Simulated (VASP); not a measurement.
# InAg3 (Pm-3m) in VASP: single point with PBEsol

Aim: the single point of InAg3 with PBEsol.

All numbers are computed with VASP 6.6.1; they aren't measurements. Logs are shortened: lines on timing, memory, paths and dates and some standing lists are left out, and cuts for length are marked.

## Step 1: Starting point

The structure is cubic, space group Pm-3m (No. 221). The conventional cell has a = 4.140 Å, b = 4.140 Å, c = 4.140 Å, α = 90.00°, β = 90.00°, γ = 90.00°. In (site symmetry m-3m) is surrounded by 12 Ag at 2.93 Å. Ag (site symmetry 4/mmm) is surrounded by 4 In at 2.93 Å and 8 Ag at 2.93 Å.

The cell comes from a database or a generator and needn't be the stable form of this composition.

## Step 2: Single point, PBEsol

The input, INCAR:

```
SYSTEM = InAg3
PREC = Accurate
ENCUT = 520
EDIFF = 1E-6
ISMEAR = -1
SIGMA = 0.05
LREAL = .False.
LASPH = .True.
NELM = 60
ALGO = Normal
ISIF = 2
LWAVE = .False.
LCHARG = .False.
GGA = PS
NBANDS = 31
```

The input, KPOINTS:

```
regular mesh
0
Gamma
  9 9 9
  0 0 0
```

The input, POSCAR:

```
InAg3
1.0
    4.1400643753      0.0000000000      0.0000000000
    0.0000000000      4.1400643753      0.0000000000
    0.0000000000      0.0000000000      4.1400643753
In Ag
1 3
Direct
    0.0000000000      0.0000000000      0.0000000000
    0.0000000000      0.5000000000      0.5000000000
    0.5000000000      0.0000000000      0.5000000000
    0.5000000000      0.5000000000      0.0000000000
```

Potentials or basis: VASP PAW PBE potentials, release 64 (In_d, Ag).

Started as:

```bash
$ cat potpaw_PBE.64/In_d/POTCAR potpaw_PBE.64/Ag/POTCAR > POTCAR
$ mpirun -np 1 vasp_std > vasp.out
```

OUTCAR:

```text
SYSTEM = InAg3
   PREC = Accurate
   ENCUT = 520
   EDIFF = 1E-6
   ISMEAR = -1
   LREAL = .False.
   LASPH = .True.
   NELM = 60
   ISIF = 2
   GGA = PS

 ion  position               nearest neighbor table
   1  0.000  0.000  0.000-   2 2.93   3 2.93   4 2.93   2 2.93   3 2.93   2 2.93   4 2.93   2 2.93
                             3 2.93   4 2.93   3 2.93   4 2.93
   2  0.000  0.500  0.500-   1 2.93   3 2.93   4 2.93   1 2.93   4 2.93   1 2.93   3 2.93   1 2.93
                             3 2.93   4 2.93   4 2.93   3 2.93
   3  0.500  0.000  0.500-   1 2.93   2 2.93   4 2.93   1 2.93   4 2.93   2 2.93   4 2.93   4 2.93
                             1 2.93   2 2.93   1 2.93   2 2.93
   4  0.500  0.500  0.000-   1 2.93   2 2.93   3 2.93   2 2.93   3 2.93   1 2.93   3 2.93   3 2.93
                             1 2.93   2 2.93   2 2.93   1 2.93

  LATTYP: Found a simple cubic cell.
 ALAT       =     4.1400643753

  Lattice vectors:

 A1 = (   4.1400643753,   0.0000000000,   0.0000000000)
 A2 = (   0.0000000000,   4.1400643753,   0.0000000000)
 A3 = (   0.0000000000,   0.0000000000,   4.1400643753)

Analysis of symmetry for initial positions (statically):
=====================================================================
 Subroutine PRICEL returns:
 Original cell was already a primitive cell.

 Routine SETGRP: Setting up the symmetry group for a
 simple cubic supercell.

 Subroutine GETGRP returns: Found 48 space group operations
 (whereof 48 operations were pure point group operations)
 out of a pool of 48 trial point group operations.

The static configuration has the point symmetry O_h .

Analysis of symmetry for dynamics (positions and initial velocities):
=====================================================================
 Subroutine PRICEL returns:
 Original cell was already a primitive cell.

 Routine SETGRP: Setting up the symmetry group for a
 simple cubic supercell.

 Subroutine GETGRP returns: Found 48 space group operations
 (whereof 48 operations were pure point group operations)
 out of a pool of 48 trial point group operations.

The dynamic configuration has the point symmetry O_h .

 Subroutine INISYM returns: Found 48 space group operations
 (whereof 48 operations are pure point group operations),
 and found     1 'primitive' translations

----------------------------------------------------------------------------------------

                                     Primitive cell

  volume of cell :      70.9613

  direct lattice vectors                    reciprocal lattice vectors
     4.140064375  0.000000000  0.000000000     0.241542138  0.000000000  0.000000000
     0.000000000  4.140064375  0.000000000     0.000000000  0.241542138  0.000000000
     0.000000000  0.000000000  4.140064375     0.000000000  0.000000000  0.241542138

  length of vectors
     4.140064375  4.140064375  4.140064375     0.241542138  0.241542138  0.241542138

  position of ions in fractional coordinates (direct lattice)
     0.000000000  0.000000000  0.000000000
     0.000000000  0.500000000  0.500000000
     0.500000000  0.000000000  0.500000000
     0.500000000  0.500000000  0.000000000

  ion indices of the primitive-cell ions
   primitive index   ion index
                 1           1
                 2           2
                 3           3
                 4           4

----------------------------------------------------------------------------------------

 KPOINTS: regular mesh

Automatic generation of k-mesh.
 Grid dimensions read from file:
 generate k-points for:    9    9    9

 Generating k-lattice:

  Cartesian coordinates                     Fractional coordinates (reciprocal lattice)
     0.026838015  0.000000000  0.000000000     0.111111111  0.000000000  0.000000000
     0.000000000  0.026838015  0.000000000     0.000000000  0.111111111  0.000000000
     0.000000000  0.000000000  0.026838015     0.000000000  0.000000000  0.111111111

  Length of vectors
     0.026838015  0.026838015  0.026838015

  Shift w.r.t. Gamma in fractional coordinates (k-lattice)
     0.000000000  0.000000000  0.000000000

 Subroutine IBZKPT returns following result:
 ===========================================

 Found     35 irreducible k-points:

 Following reciprocal coordinates:
            Coordinates               Weight
  0.000000  0.000000  0.000000      1.000000
  0.111111  0.000000  0.000000      6.000000
  0.222222  0.000000  0.000000      6.000000
  0.333333  0.000000  0.000000      6.000000
  0.444444  0.000000  0.000000      6.000000
  0.111111  0.111111  0.000000     12.000000
[... 16 lines left out ...]
  0.333333  0.333333  0.111111     24.000000
  0.444444  0.333333  0.111111     48.000000
 [... further k-points ...]
   k-points           NKPTS =     35   k-points in BZ     NKDIM =     35   number of bands    NBANDS=     31
   number of dos      NEDOS =    301   number of ions     NIONS =      4
   total plane-waves  NPLWV =  32768
   dimension x,y,z NGX =    32 NGY =   32 NGZ =   32
   dimension x,y,z NGXF=    64 NGYF=   64 NGZF=   64
   ions per type =               1   3
   NGX,Y,Z   is equivalent  to a cutoff of  12.85, 12.85, 12.85 a.u.
   NGXF,Y,Z  is equivalent  to a cutoff of  25.70, 25.70, 25.70 a.u.
 SYSTEM =  InAg3
   PREC   = accura    normal or accurate (medium, high low for compatibility)
   ISTART =      0    job   : 0-new  1-cont  2-samecut
   ICHARG =      2    charge: 1-file 2-atom 10-const
   ISPIN  =      1    spin polarized calculation?
   LNONCOLLINEAR =      F non collinear calculations
   LSORBIT =      F    spin-orbit coupling
   LASPH  =      T    aspherical Exc in radial PAW
   ENCUT  =  520.0 eV  38.22 Ry    6.18 a.u.   7.70  7.70  7.70*2*pi/ulx,y,z
   NELM   =     60;   NELMIN=  2; NELMDL= -5     # of ELM steps
   EDIFF  = 0.1E-05   stopping-criterion for ELM
   LREAL  =      F    real-space projection
   EDIFFG = 0.1E-04   stopping-criterion for IOM
   NSW    =      0    number of steps for IOM
   IBRION =     -1    ionic relax: 0-MD 1-quasi-New 2-CG
   NFREE  =      0    steps in history (QN), initial steepest desc. (CG)
   ISIF   =      2    stress and relaxation
   ISYM   =      2    0-nonsym 1-usesym 2-fastsym
   POTIM  = 0.5000    time-step for ionic-motion
   TEBEG  =    0.0;   TEEND  =   0.0 temperature during run
   PSTRESS=    0.0 pullay stress
   NELECT =      46.0000    total number of electrons
   NUPDOWN=      -1.0000    fix difference up-down
   EMIN   =  10.00;   EMAX   =-10.00  energy-range for DOS
   EFERMI =   0.00;   METHOD = LEGACY
   ISMEAR =    -1;   SIGMA  =   0.05  broadening in eV -4-tet -1-fermi 0-gaus
   EFERMI_NEDOS =   21; number of points for ismear=-14 and -15
   IALGO  =     38    algorithm
   IMIX   =      4    mixing-type and parameters
     AMIX     =   0.40;   BMIX     =  1.00
     AMIX_MAG =   1.60;   BMIX_MAG =  1.00
  volume/ion in A,a.u.               =      17.74       119.72
  Fermi-wavevector in a.u.,A,eV,Ry     =   1.416838  2.677437 27.312761  2.007431
  Thomas-Fermi vector in A             =   2.538131
   LORBIT       =      0    0 simple, 1 ext, 2 COOP (PROOUT), +10 PAW based schemes
   GGA     = PS    functional components
   LHFCALC =     F    Hartree Fock is set to
   AEXX    =    0.0000 exact exchange contribution
   IVDW    =     0    specifies the selected vdW correction
   LEPSILON=     F    determine dielectric tensor
   LRPA    =     F    only Hartree local field effects (RPA)
 non-spin polarized calculation
  energy-cutoff  :      520.00
  volume of cell :       70.96
 maximum number of plane-waves:      1935
 NGX is ok and might be reduce to    32
   NGX = 15   NGY = 15   NGZ = 15

 number of electron      45.9999998 magnetization

 Free energy of the ion-electron system (eV)
  ---------------------------------------------------
  ext. energy  EPLUGINS =         0.00000000
  ---------------------------------------------------
  free energy    TOTEN  =       -13.12638506 eV

  energy without entropy =      -13.10754028  energy(sigma->0) =      -13.11696267

 E-fermi :   9.2801     XC(G=0): -12.2544

 val. band max:        9.2798837909   @ k =   0.2222   0.1111   0.1111
 cond. band min:       9.3076977878   @ k =   0.4444   0.3333   0.2222
 fundamental gap:      0.0278139969
 Fermi energy:         9.2801365761

 k-point     1 :       0.0000    0.0000    0.0000
  band No.  band energies     occupation
      1      -5.5042      2.00000
      2      -5.5042      2.00000
      3      -5.4658      2.00000
      4      -5.4658      2.00000
      5      -5.4658      2.00000
      6      -0.2681      2.00000
[... 23 lines left out ...]
     30      17.3673      0.00000
     31      18.5146      0.00000

 k-point     2 :       0.1111    0.0000    0.0000
  band No.  band energies     occupation
      1      -5.5011      2.00000
      2      -5.4942      2.00000
      3      -5.4649      2.00000
      4      -5.4634      2.00000
      5      -5.4634      2.00000
      6      -0.1499      2.00000
[... 23 lines left out ...]
     30      17.1913      0.00000
     31      18.0216      0.00000

 k-point     3 :       0.2222    0.0000    0.0000
  band No.  band energies     occupation
      1      -5.4931      2.00000
      2      -5.4687      2.00000
      3      -5.4627      2.00000
      4      -5.4573      2.00000
      5      -5.4573      2.00000
      6       0.1976      2.00000
[... 23 lines left out ...]
     30      16.9208      0.00000
     31      17.0293      0.00000

 k-point     4 :       0.3333    0.0000    0.0000
  band No.  band energies     occupation
      1      -5.4841      2.00000
      2      -5.4601      2.00000
      3      -5.4503      2.00000
      4      -5.4503      2.00000
      5      -5.4397      2.00000
      6       0.7439      2.00000
[... 635 lines left out ...]
     30      17.8183      0.00000
     31      18.4782      0.00000

 k-point    23 :       0.3333    0.3333    0.1111
  band No.  band energies     occupation
      1      -5.4769      2.00000
      2      -5.4547      2.00000
      3      -5.4533      2.00000
      4      -5.4432      2.00000
      5      -5.4004      2.00000
      6       1.5624      2.00000
[... 23 lines left out ...]
     30      18.5371      0.00000
     31      18.5641      0.00000

 k-point    24 :       0.4444    0.3333    0.1111
  band No.  band energies     occupation
      1      -5.4823      2.00000
      2      -5.4533      2.00000
      3      -5.4512      2.00000
      4      -5.4414      2.00000
      5      -5.3861      2.00000
      6       1.8559      2.00000
[... 23 lines left out ...]
     30      17.8159      0.00000
     31      19.2221      0.00000

 [... further k-points ...]
[... 5 lines left out ...]
  --------------------------------------------------------------------------------------
  -------------------------------------------------------------------------------------
  Total       -0.0399503     -0.0399503     -0.0399503      0.0000000      0.0000000     -0.0000000
  in kB       -0.9020060     -0.9020060     -0.9020060      0.0000000      0.0000000     -0.0000000
  external PRESSURE =      -0.9020060 kB  Pullay stress =       0.0000000 kB

 VOLUME and BASIS-vectors are now :
 -----------------------------------------------------------------------------
  energy-cutoff  :      520.00
  volume of cell :       70.96
      direct lattice vectors                 reciprocal lattice vectors
     4.140064375  0.000000000  0.000000000     0.241542138  0.000000000  0.000000000
     0.000000000  4.140064375  0.000000000     0.000000000  0.241542138  0.000000000
     0.000000000  0.000000000  4.140064375     0.000000000  0.000000000  0.241542138

 POSITION                                       TOTAL-FORCE (eV/Angst)
 -----------------------------------------------------------------------------------
      0.00000      0.00000      0.00000         0.000000      0.000000      0.000000
      0.00000      2.07003      2.07003         0.000000      0.000000      0.000000
      2.07003      0.00000      2.07003         0.000000      0.000000      0.000000
      2.07003      2.07003      0.00000         0.000000      0.000000      0.000000
 -----------------------------------------------------------------------------------
    total drift:                                0.000000     -0.000000     -0.000000

  FREE ENERGIE OF THE ION-ELECTRON SYSTEM (eV)
  ---------------------------------------------------
  free  energy   TOTEN  =       -13.1263850568 eV

  energy  without entropy=      -13.1075402772  energy(sigma->0) =      -13.11696267
```

It took 29 s on 1 thread of Intel Xeon Platinum 8488C (Sapphire Rapids), shared host; peak memory 0.21 GiB.

What came out:

```
Free energy            : -13.1264 eV
Pressure               : -0.1 GPa
Band gap on the k mesh : none (metal or under the smearing width)
```

Levels at points of the mesh, in eV from the Fermi level:
| k point | band 20 | band 21 | band 22 | band 23 | band 24 | band 25 | band 26 | band 27 |
| --- | --- | --- | --- | --- | --- | --- | --- | --- |
| (0.00, 0.00, 0.00) | -3.34 | -3.34 | -0.34 | -0.34 | -0.34 | 3.02 | 4.72 | 4.72 |

Caveat: the PAW data sets were made with another functional, which shifts forces and pressure a little.
